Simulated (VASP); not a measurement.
Consider the following.

```
CELL_PARAMETERS angstrom
      0.00000     3.04666     2.98392
      2.96502     0.00000     2.98392
      2.96502     3.04666     0.00000
ATOMIC_POSITIONS crystal
  Eu 0.00000 0.00000 0.00000
  S  0.48397 0.51603 0.51603
```

Computed with PBE GGA, VASP's PBE PAW potentials (set 64) (plane waves; VASP 6.6.1). Numerical set-up: 400 eV cut-off, 7×7×7 Γ-centred mesh, Gaussian smearing of 0.050 eV, potentials Eu_2 S.

The 4f electrons are frozen in the core of the lanthanide potential, so 4f levels, which can set the real gap, and their magnetism are missing.

**Question.** Estimate the energy per atom (σ→0), pressure.

**Answer.** 
```json
{
  "energy per atom (σ→0)": "-5.294 eV/atom",
  "pressure": "-2.84 GPa"
}
```

The compound is EuS in the rock salt structure. The cell was not relaxed at this level, atoms are displaced from their ideal sites.
